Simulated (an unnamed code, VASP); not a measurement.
# PtCl4 in VASP and in the unnamed code

```
Pt Cl
1.0
     5.11535    0.00000    0.00000
     0.00000    5.11535    0.00000
     0.00000    0.00000    5.11535
Pt Cl
1 4
Direct
  0.50000 0.50000 0.50000
  0.00000 0.00000 0.00000
  0.50000 0.50000 0.00000
  0.50000 0.00000 0.50000
  0.00000 0.50000 0.50000
```

Change from the starting cell: species swapped into the Mn4N type (Pm-3m, No. 221).

Alike in both runs: task relaxation of cell and atoms; functional PBE; k mesh 4 × 4 × 4; occupations gaussian, width 0.1 eV; no spin polarisation.

```csv
,VASP,unnamed code
version,VASP 6.6.1,unnamed code
potentials or method,"VASP PAW PBE potentials, release 64 (Pt, Cl)","scalar-relativistic, plane waves, PAW"
plane-wave cutoff (eV),600,420
valence electrons in the cell,38,46
```

|  | VASP | unnamed code | unnamed code less VASP |
| --- | --- | --- | --- |
| gap on the k mesh at the Fermi level, each at its own relaxed structure (eV) | none | none | - |
| relaxed volume (Å³/atom) | 22.48 | 22.51 | +0.039 |
| relaxed cell length with the largest relative difference (Å) | 4.826 | 4.829 | +0.0028 |
| energy change over the relaxation (meV/atom) | -106 | -104 | +2.1 |

A gap of «none» marks a metal or a gap that the smearing closes. The two sets of potentials don't hold the same shells in valence.

Caveats: the volume moved by over 15 %. The runs have no spin-orbit coupling, so splittings on Pt are missing.

Cost of the runs:

|  | VASP | unnamed code |
| --- | --- | --- |
| wall time | not given | 7.5 s |
| run on | 1 core | 1 thread |
| processor | Intel Xeon Platinum 8488C (Sapphire Rapids) | Intel Xeon 6975P-C (Granite Rapids) |
| launch command | `mpirun -np 1 vasp_std > vasp.out` | `dft run input.yaml --threads 1 --pin off --max-ram 2048MiB --backend cpu --events-out ev --progress --plain --runs-dir out` |

Each time is that of a single run on a shared host, so it is rough. The unnamed code's time covers its whole relaxation, of 5 steps. The unnamed code was a development build.
